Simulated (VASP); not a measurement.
OSZICAR of a VASP run on Ba (bcc):

File OSZICAR:
```
       N       E                     dE             d eps       ncg     rms          rms(c)
DAV:   1     0.441779129986E+02    0.44178E+02   -0.53096E+03  1888   0.101E+03
DAV:   2     0.347558568991E-01   -0.44143E+02   -0.43229E+02  2546   0.163E+02
DAV:   3    -0.790617787104E+00   -0.82537E+00   -0.80933E+00  2227   0.225E+01
DAV:   4    -0.799623892721E+00   -0.90061E-02   -0.89990E-02  2627   0.198E+00
DAV:   5    -0.799754249639E+00   -0.13036E-03   -0.13035E-03  2298   0.141E-01    0.111E+01
DAV:   6    -0.589624252927E+00    0.21013E+00   -0.21604E-01  2247   0.367E+00    0.581E+00
DAV:   7    -0.514223271813E+00    0.75401E-01   -0.22036E-01  2644   0.359E+00    0.407E-01
DAV:   8    -0.513446941426E+00    0.77633E-03   -0.30311E-03  2593   0.471E-01    0.112E-01
DAV:   9    -0.513451879958E+00   -0.49385E-05   -0.40583E-05  2269   0.529E-02    0.200E-02
DAV:  10    -0.513439441213E+00    0.12439E-04   -0.55992E-06  2556   0.243E-02    0.273E-03
DAV:  11    -0.513439584094E+00   -0.14288E-06   -0.66902E-08  1137   0.206E-03
   1 F= 0.64748628E+01 E0= 0.64745321E+01  d E =0.647486E+01
       N       E                     dE             d eps       ncg     rms          rms(c)
DAV:   1    -0.490419935548E+01   -0.43908E+01   -0.23435E+02  2113   0.136E+02    0.300E+01
DAV:   2     0.107651566875E+01    0.59807E+01   -0.69135E+00  2080   0.230E+01    0.936E+00
DAV:   3     0.261325980627E+01    0.15367E+01   -0.64236E+00  2775   0.192E+01    0.383E+00
DAV:   4     0.254498768531E+01   -0.68272E-01   -0.50044E-02  2737   0.218E+00    0.108E+00
DAV:   5     0.251841027757E+01   -0.26577E-01   -0.66347E-02  2766   0.187E+00    0.299E-01
DAV:   6     0.251863976207E+01    0.22948E-03   -0.22600E-03  2641   0.642E-01    0.165E-01
DAV:   7     0.251805407057E+01   -0.58569E-03   -0.50045E-04  2795   0.174E-01    0.807E-03
DAV:   8     0.251805334941E+01   -0.72116E-06   -0.63855E-06  1962   0.259E-02
   2 F= 0.74055173E+01 E0= 0.74055656E+01  d E =0.930654E+00
       N       E                     dE             d eps       ncg     rms          rms(c)
DAV:   1    -0.323629827676E+01   -0.57544E+01   -0.95987E+01  1906   0.818E+01    0.175E+01
DAV:   2    -0.836201552954E+00    0.24001E+01   -0.71167E+00  2104   0.235E+01    0.776E+00
DAV:   3     0.239478102177E-01    0.86015E+00   -0.46557E+00  2451   0.163E+01    0.248E+00
DAV:   4     0.179314769349E-01   -0.60163E-02   -0.57383E-02  1956   0.240E+00    0.132E+00
DAV:   5    -0.122882415793E-01   -0.30220E-01   -0.91489E-03  2701   0.786E-01    0.479E-01
DAV:   6    -0.148632413501E-01   -0.25750E-02   -0.21537E-03  2533   0.446E-01    0.828E-02
DAV:   7    -0.148969306059E-01   -0.33689E-04   -0.97008E-05  2286   0.121E-01    0.243E-02
DAV:   8    -0.148941086567E-01    0.28219E-05   -0.15385E-05  2311   0.412E-02    0.680E-03
DAV:   9    -0.148950318788E-01   -0.92322E-06   -0.45565E-07  1065   0.646E-03
   3 F= 0.63507709E+01 E0= 0.63508980E+01  d E =-.124092E+00
       N       E                     dE             d eps       ncg     rms          rms(c)
DAV:   1     0.232672655271E-01    0.38161E-01   -0.71611E-02  1915   0.227E+00    0.438E-01
DAV:   2     0.253607675755E-01    0.20935E-02   -0.36016E-03  1983   0.570E-01    0.159E-01
DAV:   3     0.259366904394E-01    0.57592E-03   -0.24483E-03  2480   0.372E-01    0.562E-02
DAV:   4     0.259101310115E-01   -0.26559E-04   -0.27433E-05  2012   0.489E-02    0.235E-02
DAV:   5     0.258899361316E-01   -0.20195E-04   -0.18370E-05  2674   0.283E-02    0.630E-03
DAV:   6     0.258887095644E-01   -0.12266E-05   -0.30267E-07  1021   0.650E-03    0.223E-03
DAV:   7     0.258886546241E-01   -0.54940E-07   -0.98780E-08   937   0.401E-03
   4 F= 0.63496292E+01 E0= 0.63497933E+01  d E =-.125234E+00
       N       E                     dE             d eps       ncg     rms          rms(c)
DAV:   1     0.528143454827E-01    0.26926E-01   -0.33090E-02  1916   0.154E+00    0.299E-01
DAV:   2     0.537802168984E-01    0.96587E-03   -0.16672E-03  1976   0.388E-01    0.110E-01
DAV:   3     0.540501967351E-01    0.26998E-03   -0.11415E-03  2482   0.254E-01    0.376E-02
DAV:   4     0.540380446349E-01   -0.12152E-04   -0.12906E-05  2020   0.335E-02    0.150E-02
DAV:   5     0.540288988576E-01   -0.91458E-05   -0.79975E-06  2664   0.183E-02    0.404E-03
DAV:   6     0.540282999360E-01   -0.59892E-06   -0.94430E-08   959   0.343E-03
   5 F= 0.63493920E+01 E0= 0.63495381E+01  d E =-.125471E+00
```

Q: Which electronic solver shows in the log?

A: It is blocked Davidson (ALGO = Normal, or the opening steps of other solvers). The INCAR had ALGO = Normal.

Q: Can the final energy be trusted as converged?

A: Self-consistency was reached. It stopped with EDIFF = 1E-6, NELM = 100, NSW = 40 and EDIFFG = -0.02 after 5 ionic steps (PBEsol GGA, plane waves, VASP's PBE PAW potentials (set 64)). Energy and stress use the plane-wave basis of the starting cell.

The compound is Ba in the bcc structure. This run relaxes it under an external pressure of 45 GPa. Symmetry was kept, so distortions that lower it aren't found.
